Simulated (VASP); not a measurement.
VASP runs on GaN (space group F-43m) share one base input (PBE GGA, plane waves, VASP's PBE PAW potentials (set 64)) and change the settings named in each case.

### INCAR
```
! general
SYSTEM  = GaN
PREC    = Accurate
ENCUT   = 400   ! plane-wave cut-off (eV)
LREAL   = .FALSE.   ! projection in real space or not
LASPH   = .TRUE.

! electronic loop
EDIFF   = 1E-6   ! SCF stop (eV)
NELM    = 100   ! most electronic steps
ALGO    = Normal   ! blocked Davidson
LMAXMIX = 4   ! l cut-off of mixed one-centre charges

! smearing
ISMEAR  = 0
SIGMA   = 0.01

! functional
GGA     = PE   ! PBE

! ions
ISIF    = 2   ! forces and stress, cell fixed

! output
LWAVE   = .FALSE.
LCHARG  = .FALSE.
```

File KPOINTS:
```
Automatic mesh
0
Gamma
6 6 6
0 0 0
```

POSCAR:
```
GaN
4.5561260
  0.0000000000   0.5000000000   0.5000000000
  0.5000000000   0.0000000000   0.5000000000
  0.5000000000   0.5000000000   0.0000000000
Ga N
1 1
direct
  0.0000000000   0.0000000000   0.0000000000
  0.7500000000   0.7500000000   0.7500000000
```

POTCAR, in this order: Ga_d N (PBE.64 set). Program: vasp_std.

```
change                                                                                                              E (eV/atom)  P (GPa)
------------------------------------------------------------------------------------------------------------------  -----------  -------
base run                                                                                                                -6.0756    -4.11
GGA = PS                                                                                                                -6.5502   -10.21
GGA_COMPAT = .FALSE., LNONCOLLINEAR = .TRUE., LSORBIT = .TRUE., MAGMOM = 0.0 0.0 0.0 0.0 0.0 0.0, program vasp_ncl      -6.0783    -4.30
KPOINTS 1×1×1 Γ-centred mesh                                                                                             2.0146    47.46
```
 Energies of different potentials or functionals have different zeros. At this cut-off the stress carries a Pulay error, which pulls relaxed volumes low.

The structure comes from a computed database's GaN entry; how it stands against other phases isn't given here. The cell was not relaxed at this level.
